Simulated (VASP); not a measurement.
```json
{"subject": "RbMgF3 (001), MgF2 faces, 2 units: relaxation and electronic structure", "lattice_ang": [[4.06, 0.0, 0.0], [0.0, 4.06, 0.0], [0.0, 0.0, 26.12]], "atoms": [["Mg", 0.5, 0.5, 0.3428], ["Mg", 0.5, 0.5, 0.5], ["Mg", 0.5, 0.5, 0.6572], ["F", 0.0, 0.5, 0.337], ["F", 0.5, 0.0, 0.337], ["F", 0.5, 0.5, 0.4202], ["F", 0.0, 0.5, 0.5], ["F", 0.5, 0.0, 0.5], ["F", 0.5, 0.5, 0.5798], ["F", 0.0, 0.5, 0.663], ["F", 0.5, 0.0, 0.663], ["Rb", 0.0, 0.0, 0.4178], ["Rb", 0.0, 0.0, 0.5822]], "method": "PBE; plane waves and PAW (Mg, F, Rb_pv) (and 1 further level or step)", "program": "VASP 6.6.1", "settings_of_one_run": "PAW datasets (Mg, F, Rb_pv), PAW release PBE 64, 6×6×1 k-mesh, ENCUT 400 eV, ISMEAR 0, SIGMA 0.05 eV", "notes": "Values taken over the cell’s volume include its vacuum. Semilocal band edges put the ionisation potential too low and the gap too small. The cell in the plane was kept as given and was not relaxed here.", "results": {"ionisation_potential_of_the_clean_slab": "7.49 eV", "polarisability_per_area_of_the_slab_or_monolayer": "0.474 Å"}}
```

Measured cost of this study's runs, whether or not they are used above (VASP, PBE, Rb2Mg3F8, 13 atoms, k-mesh 6×6×1, cutoff 400 eV), all on 4 MPI ranks of Intel Xeon 6975P-C (Granite Rapids), shared host:

| run | runs | wall time |
| --- | --- | --- |
| relaxation of atoms | 1 | 2.5 min |
| SCF and DOS | 1 | 23 s |
| SCF | 2 | 22 to 24 s each |

[Lines on the potential files, build, host, timing and source positions are cut from VASP's logs without a mark.]

[Logs are printed without paths, hosts, clocks, repeated set-up lines and the standing remarks that a program may print on its own settings, such as how far it seeks lower states.]

[Hosts, paths, dates, database ids (printed as entryN), source tags and the programs' standing remarks are cut or masked in the printed files.]

[Runs that stopped without an error message from VASP are left out.]

[In band tables of VASP the shares of atoms and orbitals are scaled to a sum of 1 inside the atoms' spheres.]
